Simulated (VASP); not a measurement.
Set up this calculation in VASP 6.6.1, as the native input.

| Quantity | Value |
| --- | --- |
| Task | single point |
| Functional | PBE |
| Dispersion | D3(BJ) |
| Potentials or basis | VASP PAW PBE potentials, release 64 (Zr_sv, S, Se) |
| Cutoff | 520 eV |
| k mesh | 6 × 6 × 1 |
| Occupations | gaussian, width 0.1 eV |
| Spin | no spin polarisation |
| Dipole correction | yes |
| Further INCAR settings | ALGO = Normal; EDIFF = 1e-06; NBANDS = 19 |

The structure of ZrSeS lies in POSCAR:

```
ZrSeS
1.0
    3.8876280000      0.0000000000      0.0000000000
   -1.9438140000      3.3667846085      0.0000000000
    0.0000000000      0.0000000000     32.0000000000
Zr S Se
1 1 1
Direct
    0.0000000000      0.0000000000      0.5000000000
    0.3333333333      0.6666666667      0.5515208545
    0.6666666667      0.3333333333      0.4484791455
```

The cell was built by a generator and needn't be a form met in nature.

These files were run (other wordings do the same):

INCAR

```
SYSTEM = ZrSeS
PREC = Accurate
ENCUT = 520
EDIFF = 1E-6
ISMEAR = 0
SIGMA = 0.1
LREAL = .False.
LASPH = .True.
NELM = 80
ALGO = Normal
ISIF = 2
LWAVE = .False.
LCHARG = .False.
LDIPOL = .True.
IDIPOL = 3
DIPOL = 0.5 0.5 0.500
GGA = PE
IVDW = 12
NBANDS = 19
```

KPOINTS

```
regular mesh
0
Gamma
  6 6 1
  0 0 0
```

Potentials or basis: VASP PAW PBE potentials, release 64 (Zr_sv, S, Se).

Launch:

```console
$ cat potpaw_PBE.64/Zr_sv/POTCAR potpaw_PBE.64/S/POTCAR potpaw_PBE.64/Se/POTCAR > POTCAR
$ mpirun -np 1 vasp_std > vasp.out
```

It gave:

| Quantity | Value |
| --- | --- |
| Largest force | 2.383 eV/Å |
| Band gap on the k mesh | 0.70 eV, indirect (least direct gap 1.31 eV) |
| Dispersion energy per atom | -0.227 eV |

Run time: 110 s on 1 thread of Intel(R) Xeon(R) Platinum 8259CL CPU @ 2.50GHz (Skylake/Cascade Lake), with other jobs on the host, peak memory 0.54 GiB.
